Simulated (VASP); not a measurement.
# LaZr4O3 (P-3m1) in VASP: single point with PBE

Aim: the single point of LaZr4O3 with PBE.

Everything below comes from runs of VASP 6.6.1. Logs are shortened: lines on timing, memory, paths and dates and some standing lists are left out, and cuts for length are marked.

### Step 1. The cell of the first run

It takes space group P-3m1 (No. 164, trigonal). Conventional cell: a = 3.327 Å, b = 3.327 Å, c = 13.635 Å, α = 90.00°, β = 90.00°, γ = 120.00°. La (site symmetry -3m) has 6 O at 2.54 Å and 6 La at 3.33 Å and 6 Zr at 3.51 Å within 3.6 Å. Zr (site symmetry 3m) has 3 O at 2.32 Å and 12 Zr at 3.21 to 3.33 Å within 3.4 Å. Within 3.6 Å of Zr (site symmetry 3m) lie 3 O at 2.31 Å and 9 Zr at 3.21 to 3.33 Å and 3 La at 3.51 Å. O (site symmetry -3m) has 6 Zr at 2.32 Å within 3.1 Å. O (site symmetry 3m) has 3 Zr at 2.31 Å and 3 La at 2.54 Å within 3.1 Å.

### Step 2. Single point, PBE

POSCAR

```
LaZr4O3
1.0
    3.3266742693      0.0000000000      0.0000000000
   -1.6633371346      2.8809844273      0.0000000000
    0.0000000000      0.0000000000     13.6351545084
La Zr O
1 4 3
Direct
    0.0000000000      0.0000000000      0.0000000000
    0.3333333333      0.6666666667      0.5957015185
    0.6666666667      0.3333333333      0.4042984815
    0.3333333333      0.6666666667      0.2154228874
    0.6666666667      0.3333333333      0.7845771126
    0.0000000000      0.0000000000      0.5000000000
    0.3333333333      0.6666666667      0.8784032330
    0.6666666667      0.3333333333      0.1215967670
```

INCAR.step1

```
SYSTEM = LaZr4O3
PREC     = Accurate       ! precision mode
ENCUT    = 520            ! plane-wave cutoff, eV
EDIFF    = 1E-6           ! SCF threshold, eV
ISMEAR   = 0              ! smearing method
SIGMA    = 0.1            ! smearing width, eV
LREAL    = .False.        ! projectors in reciprocal space
LASPH    = .True.         ! aspherical terms in the spheres
NELM     = 80             ! most SCF steps
ALGO     = Normal         ! electronic algorithm
ISIF     = 2              ! what is computed and relaxed
LWAVE    = .False.        ! write WAVECAR
LCHARG   = .True.         ! write CHGCAR
LMAXMIX  = 6              ! l up to which the mixer works
GGA      = PE             ! functional
NBANDS   = 48             ! bands
```

KPOINTS.step1

```
Automatic mesh
0
Gamma
  12 12 4
  0 0 0
```

INCAR.step2

```
SYSTEM = LaZr4O3
PREC     = Accurate       ! precision mode
ENCUT    = 520            ! plane-wave cutoff, eV
EDIFF    = 1E-6           ! SCF threshold, eV
ISMEAR   = -5             ! smearing method
SIGMA    = 0.1            ! smearing width, eV
LREAL    = .False.        ! projectors in reciprocal space
LASPH    = .True.         ! aspherical terms in the spheres
NELM     = 80             ! most SCF steps
ALGO     = Normal         ! electronic algorithm
ISIF     = 2              ! what is computed and relaxed
LWAVE    = .False.        ! write WAVECAR
LCHARG   = .False.        ! write CHGCAR
LMAXMIX  = 6              ! l up to which the mixer works
GGA      = PE             ! functional
LORBIT   = 11             ! projections on sites
NBANDS   = 48             ! bands
NEDOS    = 2001           ! points of the DOS
ICHARG   = 11             ! starting density
```

KPOINTS.step2

```
Automatic mesh
0
Gamma
  18 18 6
  0 0 0
```

Potentials or basis: VASP PAW PBE potentials, release 64 (La, Zr_sv, O).

Command:

```console
$ cat potpaw_PBE.64/La/POTCAR potpaw_PBE.64/Zr_sv/POTCAR potpaw_PBE.64/O/POTCAR > POTCAR
$ cp INCAR.step1 INCAR
$ cp KPOINTS.step1 KPOINTS
$ mpirun -np 1 vasp_std > vasp.out
$ cp INCAR.step2 INCAR
$ cp KPOINTS.step2 KPOINTS
$ mpirun -np 1 vasp_std > vasp.out
```

OUTCAR:

```text
SYSTEM = LaZr4O3
   PREC = Accurate
   ENCUT = 520
   EDIFF = 1E-6
   ISMEAR = -5
   LREAL = .False.
   LASPH = .True.
   NELM = 80
   ISIF = 2
   GGA = PE
   LORBIT = 11
   ICHARG = 11

 ion  position               nearest neighbor table
   1  0.000  0.000  0.000-   7 2.54   8 2.54   7 2.54   8 2.54   8 2.54   7 2.54   4 3.51   5 3.51
                             4 3.51   5 3.51   4 3.51   5 3.51
   2  0.333  0.667  0.596-   6 2.32   6 2.32   6 2.32   5 3.21   5 3.21   5 3.21   3 3.24   3 3.24
                             3 3.24
   3  0.667  0.333  0.404-   6 2.32   6 2.32   6 2.32   4 3.21   4 3.21   4 3.21   2 3.24   2 3.24
                             2 3.24
   4  0.333  0.667  0.215-   8 2.31   8 2.31   8 2.31   3 3.21   3 3.21   3 3.21   1 3.51   1 3.51
                             1 3.51
   5  0.667  0.333  0.785-   7 2.31   7 2.31   7 2.31   2 3.21   2 3.21   2 3.21   1 3.51   1 3.51
                             1 3.51
   6  0.000  0.000  0.500-   2 2.32   3 2.32   2 2.32   3 2.32   3 2.32   2 2.32
   7  0.333  0.667  0.878-   5 2.31   5 2.31   5 2.31   1 2.54   1 2.54   1 2.54
   8  0.667  0.333  0.122-   4 2.31   4 2.31   4 2.31   1 2.54   1 2.54   1 2.54

  LATTYP: Found a hexagonal cell.
 ALAT       =     3.3266742693
 C/A-ratio  =     4.0987344731

  Lattice vectors:

 A1 = (   3.3266742693,   0.0000000000,   0.0000000000)
 A2 = (  -1.6633371346,   2.8809844273,   0.0000000000)
 A3 = (   0.0000000000,   0.0000000000,  13.6351545084)

Analysis of symmetry for initial positions (statically):
=====================================================================
 Subroutine PRICEL returns:
 Original cell was already a primitive cell.

 Routine SETGRP: Setting up the symmetry group for a
 hexagonal supercell.

 Subroutine GETGRP returns: Found 12 space group operations
 (whereof 12 operations were pure point group operations)
 out of a pool of 24 trial point group operations.

The static configuration has the point symmetry D_3d.

Analysis of symmetry for dynamics (positions and initial velocities):
=====================================================================
 Subroutine PRICEL returns:
 Original cell was already a primitive cell.

 Routine SETGRP: Setting up the symmetry group for a
 hexagonal supercell.

 Subroutine GETGRP returns: Found 12 space group operations
 (whereof 12 operations were pure point group operations)
 out of a pool of 24 trial point group operations.

The dynamic configuration has the point symmetry D_3d.

 Subroutine INISYM returns: Found 12 space group operations
 (whereof 12 operations are pure point group operations),
 and found     1 'primitive' translations

----------------------------------------------------------------------------------------

                                     Primitive cell

  volume of cell :     130.6806

  direct lattice vectors                    reciprocal lattice vectors
     3.326674269  0.000000000  0.000000000     0.300600515  0.173551788  0.000000000
    -1.663337135  2.880984427  0.000000000     0.000000000  0.347103577  0.000000000
     0.000000000  0.000000000 13.635154508     0.000000000  0.000000000  0.073339836

  length of vectors
     3.326674269  3.326674269 13.635154508     0.347103577  0.347103577  0.073339836

  position of ions in fractional coordinates (direct lattice)
     0.000000000  0.000000000  0.000000000
     0.333333333  0.666666667  0.595701519
     0.666666667  0.333333333  0.404298481
     0.333333333  0.666666667  0.215422887
     0.666666667  0.333333333  0.784577113
     0.000000000  0.000000000  0.500000000
     0.333333333  0.666666667  0.878403233
     0.666666667  0.333333333  0.121596767

  ion indices of the primitive-cell ions
   primitive index   ion index
                 1           1
                 2           2
                 3           3
                 4           4
                 5           5
                 6           6
                 7           7
                 8           8

----------------------------------------------------------------------------------------

 KPOINTS: Automatic mesh

Automatic generation of k-mesh.
 Grid dimensions read from file:
 generate k-points for:   18   18    6

 Generating k-lattice:

  Cartesian coordinates                     Fractional coordinates (reciprocal lattice)
     0.016700029  0.009641766  0.000000000     0.055555556 -0.000000000  0.000000000
     0.000000000  0.019283532  0.000000000     0.000000000  0.055555556  0.000000000
     0.000000000  0.000000000  0.012223306     0.000000000  0.000000000  0.166666667

  Length of vectors
     0.019283532  0.019283532  0.012223306

  Shift w.r.t. Gamma in fractional coordinates (k-lattice)
     0.000000000  0.000000000  0.000000000

 TETIRR: Found   2825 inequivalent tetrahedra from    11664

 Subroutine IBZKPT returns following result:
 ===========================================

 Found    202 irreducible k-points:

 Following reciprocal coordinates:
            Coordinates               Weight
  0.000000  0.000000  0.000000      1.000000
  0.055556  0.000000  0.000000      6.000000
  0.111111  0.000000  0.000000      6.000000
  0.166667  0.000000  0.000000      6.000000
  0.222222 -0.000000  0.000000      6.000000
  0.277778  0.000000  0.000000      6.000000
[... 16 lines left out ...]
  0.333333  0.111111  0.000000     12.000000
  0.388889  0.111111  0.000000     12.000000
 [... further k-points ...]
   k-points           NKPTS =    202   k-points in BZ     NKDIM =    202   number of bands    NBANDS=     48
   number of dos      NEDOS =   2001   number of ions     NIONS =      8
   total plane-waves  NPLWV =  84672
   dimension x,y,z NGX =    28 NGY =   28 NGZ =  108
   dimension x,y,z NGXF=    56 NGYF=   56 NGZF=  216
   ions per type =               1   4   3
   NGX,Y,Z   is equivalent  to a cutoff of  13.99, 13.99, 13.17 a.u.
   NGXF,Y,Z  is equivalent  to a cutoff of  27.99, 27.99, 26.34 a.u.
 SYSTEM =  LaZr4O3
   PREC   = accura    normal or accurate (medium, high low for compatibility)
   ISTART =      0    job   : 0-new  1-cont  2-samecut
   ICHARG =     11    charge: 1-file 2-atom 10-const
   ISPIN  =      1    spin polarized calculation?
   LNONCOLLINEAR =      F non collinear calculations
   LSORBIT =      F    spin-orbit coupling
   LASPH  =      T    aspherical Exc in radial PAW
   ENCUT  =  520.0 eV  38.22 Ry    6.18 a.u.   6.19  6.19 25.35*2*pi/ulx,y,z
   NELM   =     80;   NELMIN=  2; NELMDL=  0     # of ELM steps
   EDIFF  = 0.1E-05   stopping-criterion for ELM
   LREAL  =      F    real-space projection
   EDIFFG = 0.1E-04   stopping-criterion for IOM
   NSW    =      0    number of steps for IOM
   IBRION =     -1    ionic relax: 0-MD 1-quasi-New 2-CG
   NFREE  =      0    steps in history (QN), initial steepest desc. (CG)
   ISIF   =      2    stress and relaxation
   ISYM   =      2    0-nonsym 1-usesym 2-fastsym
   POTIM  = 0.5000    time-step for ionic-motion
   TEBEG  =    0.0;   TEEND  =   0.0 temperature during run
   PSTRESS=    0.0 pullay stress
   NELECT =      77.0000    total number of electrons
   NUPDOWN=      -1.0000    fix difference up-down
   EMIN   =  10.00;   EMAX   =-10.00  energy-range for DOS
   EFERMI =   0.00;   METHOD = LEGACY
   ISMEAR =    -5;   SIGMA  =   0.10  broadening in eV -4-tet -1-fermi 0-gaus
   EFERMI_NEDOS =   21; number of points for ismear=-14 and -15
   IALGO  =     38    algorithm
   IMIX   =      4    mixing-type and parameters
     AMIX     =   0.40;   BMIX     =  1.00
     AMIX_MAG =   1.60;   BMIX_MAG =  1.00
  volume/ion in A,a.u.               =      16.34       110.23
  Fermi-wavevector in a.u.,A,eV,Ry     =   1.372465  2.593583 25.628758  1.883661
  Thomas-Fermi vector in A             =   2.498070
   LORBIT       =     11    0 simple, 1 ext, 2 COOP (PROOUT), +10 PAW based schemes
   GGA     = PE    functional components
   LHFCALC =     F    Hartree Fock is set to
   AEXX    =    0.0000 exact exchange contribution
   IVDW    =     0    specifies the selected vdW correction
   LEPSILON=     F    determine dielectric tensor
   LRPA    =     F    only Hartree local field effects (RPA)
 non-spin polarized calculation
 Fermi weights with tetrahedron method with Bloechl corrections
  energy-cutoff  :      520.00
  volume of cell :      130.68
 maximum number of plane-waves:      3546
 NGX is ok and might be reduce to    28

 number of electron      77.0000003 magnetization

 Free energy of the ion-electron system (eV)
  ---------------------------------------------------
  ext. energy  EPLUGINS =         0.00000000
  ---------------------------------------------------
  free energy    TOTEN  =       -69.52521197 eV

  energy without entropy =      -69.52521197  energy(sigma->0) =      -69.52521197

 E-fermi :  10.1010     XC(G=0): -11.5514

 val. band max:       10.1067381405   @ k =   0.5000   0.0000   0.5000
 cond. band min:      10.1103201582   @ k =  -0.0556   0.2222   0.1667
 fundamental gap:      0.0035820177
 Fermi energy:        10.1009971653

 k-point     1 :       0.0000    0.0000    0.0000
  band No.  band energies     occupation
      1     -39.0000      2.00000
      2     -38.9340      2.00000
      3     -38.8576      2.00000
      4     -38.8503      2.00000
      5     -22.7637      2.00000
      6     -17.5394      2.00000
[... 40 lines left out ...]
     47      12.0799      0.00000
     48      12.2241      0.00000

 k-point     2 :       0.0556    0.0000    0.0000
  band No.  band energies     occupation
      1     -38.9974      2.00000
      2     -38.9322      2.00000
      3     -38.8559      2.00000
      4     -38.8488      2.00000
      5     -22.7484      2.00000
      6     -17.5317      2.00000
[... 40 lines left out ...]
     47      11.9995      0.00000
     48      12.0221      0.00000

 k-point     3 :       0.1111    0.0000    0.0000
  band No.  band energies     occupation
      1     -38.9900      2.00000
      2     -38.9270      2.00000
      3     -38.8508      2.00000
      4     -38.8444      2.00000
      5     -22.7037      2.00000
      6     -17.5101      2.00000
[... 1060 lines left out ...]
     47      12.7806      0.00000
     48      12.8628      0.00000

 k-point    24 :       0.3889    0.1111    0.0000
  band No.  band energies     occupation
      1     -38.9051      2.00000
      2     -38.8821      2.00000
      3     -38.8000      2.00000
      4     -38.7997      2.00000
      5     -22.2095      2.00000
      6     -17.5378      2.00000
[... 40 lines left out ...]
     47      12.9103      0.00000
     48      12.9309      0.00000

 [... further k-points ...]
[... 5 lines left out ...]
  --------------------------------------------------------------------------------------
  -------------------------------------------------------------------------------------
  Total        0.0851648      0.0851648     -0.2233982      0.0000000     -0.0000000     -0.0000000
  in kB        1.0441414      1.0441414     -2.7389177      0.0000000     -0.0000000     -0.0000000
  external PRESSURE =      -0.2168783 kB  Pullay stress =       0.0000000 kB

 VOLUME and BASIS-vectors are now :
 -----------------------------------------------------------------------------
  energy-cutoff  :      520.00
  volume of cell :      130.68
      direct lattice vectors                 reciprocal lattice vectors
     3.326674269  0.000000000  0.000000000     0.300600515  0.173551788  0.000000000
    -1.663337135  2.880984427  0.000000000     0.000000000  0.347103577  0.000000000
     0.000000000  0.000000000 13.635154508     0.000000000  0.000000000  0.073339836

 POSITION                                       TOTAL-FORCE (eV/Angst)
 -----------------------------------------------------------------------------------
      0.00000      0.00000      0.00000         0.000000      0.000000      0.000000
     -0.00000      1.92066      8.12248         0.000000      0.000000      0.040923
      1.66334      0.96033      5.51267         0.000000      0.000000     -0.040923
     -0.00000      1.92066      2.93732         0.000000     -0.000000      0.023413
      1.66334      0.96033     10.69783        -0.000000      0.000000     -0.023413
      0.00000      0.00000      6.81758         0.000000      0.000000      0.000000
     -0.00000      1.92066     11.97716         0.000000     -0.000000      0.027389
      1.66334      0.96033      1.65799        -0.000000      0.000000     -0.027389
 -----------------------------------------------------------------------------------
    total drift:                                0.000000     -0.000000     -0.000000

  FREE ENERGIE OF THE ION-ELECTRON SYSTEM (eV)
  ---------------------------------------------------
  free  energy   TOTEN  =       -69.5252119705 eV

  energy  without entropy=      -69.5252119705  energy(sigma->0) =      -69.52521197

 total charge

# of ion       s       p       d       f       tot
--------------------------------------------------
    1        2.011   5.632   0.933   0.286   8.862
    2        2.184   5.991   1.567   0.000   9.743
    3        2.184   5.991   1.567   0.000   9.743
    4        2.172   5.988   1.587   0.000   9.746
    5        2.172   5.988   1.587   0.000   9.746
    6        1.562   3.448   0.000   0.000   5.009
    7        1.561   3.439   0.000   0.000   5.000
    8        1.561   3.439   0.000   0.000   5.000
--------------------------------------------------
tot         15.407  39.915   7.242   0.286  62.850
```

It took 45 min on 1 thread of Intel Xeon 8259CL, shared host; peak memory 1.1 GiB.

Results:

```yaml
Valence_electrons_inside_the_program's_atomic_spheres: La 8.86; Zr 9.74, 9.75 (each value once); O 5.01, 5.00 (each value once)
```

Caveat: spin-orbit coupling is left out, which moves the levels of the heavy elements.
